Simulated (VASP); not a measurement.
These are LDA (Ceperley-Alder, Perdew-Zunger), VASP's LDA PAW potentials (set 64) (plane waves; VASP) values and carry that method's errors.

The input files of a VASP run:

**POSCAR**
```
Sn
1
    0.0000000000     3.2382600529     3.2382600529
    3.2382600529     0.0000000000     3.2382600529
    3.2382600529     3.2382600529     0.0000000000
Sn
2
Direct
  0.0000000000   0.0000000000   0.0000000000
  0.2500000000   0.2500000000   0.2500000000
```

**INCAR**
```
# general
SYSTEM   =  Sn
PREC     =  Accurate
ENCUT    =  400
LREAL    =  .False.
LASPH    =  .True.

# electronic loop
EDIFF    =  1E-8
NELM     =  100
ALGO     =  Normal
LMAXMIX  =  4

# smearing
ISMEAR   =  1
SIGMA    =  0.1

# ions
IBRION   =  1
NSW      =  30
ISIF     =  2
EDIFFG   =  -0.001

# output
LWAVE    =  .False.
LCHARG   =  .False.
```

### KPOINTS
```
Automatic mesh
0
Gamma
9 9 9
0 0 0
```

POTCAR, in this order: Sn_d (LDA.64 set). Program: vasp_std.

The run wrote:

### OUTCAR
```
 ion  position               nearest neighbor table
   1  0.000  0.000  0.000-   2 2.80   2 2.80   2 2.80   2 2.80
   2  0.250  0.250  0.250-   1 2.80   1 2.80   1 2.80   1 2.80
  LATTYP: Found a face centered cubic cell.
 ALAT       =     6.4765201058
 Subroutine PRICEL returns:
 Original cell was already a primitive cell.
 Subroutine GETGRP returns: Found 48 space group operations
The static configuration has the point symmetry T_d .
 The point group associated with its full space group is O_h .
The dynamic configuration has the point symmetry T_d .
 Subroutine INISYM returns: Found 48 space group operations
 Subroutine IBZKPT returns following result:
 Found     35 irreducible k-points:

 Following reciprocal coordinates:
            Coordinates               Weight
  0.000000  0.000000  0.000000      1.000000
  0.111111  0.000000  0.000000      8.000000
  0.222222  0.000000  0.000000      8.000000
  0.333333  0.000000  0.000000      8.000000
  0.444444  0.000000  0.000000      8.000000
  0.111111  0.111111  0.000000      6.000000
  0.222222  0.111111  0.000000     24.000000
  0.333333  0.111111  0.000000     24.000000
  0.444444  0.111111  0.000000     24.000000
 -0.444444  0.111111  0.000000     24.000000
 -0.333333  0.111111  0.000000     24.000000
 -0.222222  0.111111  0.000000     24.000000
 -0.111111  0.111111  0.000000     12.000000
  0.222222  0.222222  0.000000      6.000000
  0.333333  0.222222  0.000000     24.000000
  0.444444  0.222222  0.000000     24.000000
 -0.444444  0.222222  0.000000     24.000000
 -0.333333  0.222222  0.000000     24.000000
 -0.222222  0.222222  0.000000     12.000000
  0.333333  0.333333  0.000000      6.000000
  0.444444  0.333333  0.000000     24.000000
 -0.444444  0.333333  0.000000     24.000000
 -0.333333  0.333333  0.000000     12.000000
...
```

File OSZICAR:
```
       N       E                     dE             d eps       ncg     rms          rms(c)
DAV:   1     0.195270365848E+03    0.19527E+03   -0.13221E+04  1268   0.191E+03
DAV:   2     0.997497292213E+01   -0.18530E+03   -0.18326E+03  1262   0.408E+02
DAV:   3    -0.846550544159E+01   -0.18440E+02   -0.18327E+02  1402   0.140E+02
DAV:   4    -0.904359789659E+01   -0.57809E+00   -0.57753E+00  1382   0.280E+01
DAV:   5    -0.906694982203E+01   -0.23352E-01   -0.23352E-01  1738   0.513E+00    0.335E+00
DAV:   6    -0.898033848830E+01    0.86611E-01   -0.43667E-02  1408   0.258E+00    0.190E+00
DAV:   7    -0.893668038082E+01    0.43658E-01   -0.76340E-02  1286   0.253E+00    0.150E-01
DAV:   8    -0.893721804137E+01   -0.53766E-03   -0.47705E-03  1408   0.854E-01    0.664E-02
DAV:   9    -0.893732109329E+01   -0.10305E-03   -0.18136E-04  1618   0.111E-01    0.232E-02
DAV:  10    -0.893731619741E+01    0.48959E-05   -0.27878E-05  1614   0.640E-02    0.591E-03
DAV:  11    -0.893731668584E+01   -0.48843E-06   -0.13827E-06  1372   0.879E-03    0.194E-03
DAV:  12    -0.893731660277E+01    0.83072E-07   -0.26858E-07  1630   0.439E-03    0.815E-04
DAV:  13    -0.893731660127E+01    0.15020E-08   -0.69469E-09   760   0.106E-03
   1 F= -.89373166E+01 E0= -.89372873E+01  d E =-.893732E+01
```

OUTCAR:
```
------------------------ aborting loop because EDIFF is reached ----------------------------------------
  FORCE on cell =-STRESS in cart. coord.  units (eV):
  Direction    XX          YY          ZZ          XY          YZ          ZX
  --------------------------------------------------------------------------------------
  Total       -0.0349255     -0.0349255     -0.0349255      0.0000000      0.0000000      0.0000000
  in kB       -0.8239246     -0.8239246     -0.8239246      0.0000000      0.0000000      0.0000000
  external PRESSURE =      -0.8239246 kB  Pullay stress =       0.0000000 kB
  volume of cell :       67.91
      direct lattice vectors                 reciprocal lattice vectors
     0.000000000  3.238260053  3.238260053    -0.154403906  0.154403906  0.154403906
     3.238260053  0.000000000  3.238260053     0.154403906 -0.154403906  0.154403906
     3.238260053  3.238260053  0.000000000     0.154403906  0.154403906 -0.154403906
 POSITION                                       TOTAL-FORCE (eV/Angst)
 -----------------------------------------------------------------------------------
      0.00000      0.00000      0.00000        -0.000000     -0.000000     -0.000000
      1.61913      1.61913      1.61913         0.000000      0.000000      0.000000
 -----------------------------------------------------------------------------------
    total drift:                                0.000000      0.000000      0.000000
  FREE ENERGIE OF THE ION-ELECTRON SYSTEM (eV)
  ---------------------------------------------------
  free  energy   TOTEN  =        -8.9373166013 eV

  energy  without entropy=       -8.9372286490  energy(sigma->0) =       -8.93728728

 reached required accuracy - stopping structural energy minimisation
```
(Selected blocks of OUTCAR.)

The compound is Sn in the diamond structure, grey tin, stable below 13 °C. It was relaxed first. The start is the result of an earlier pass.
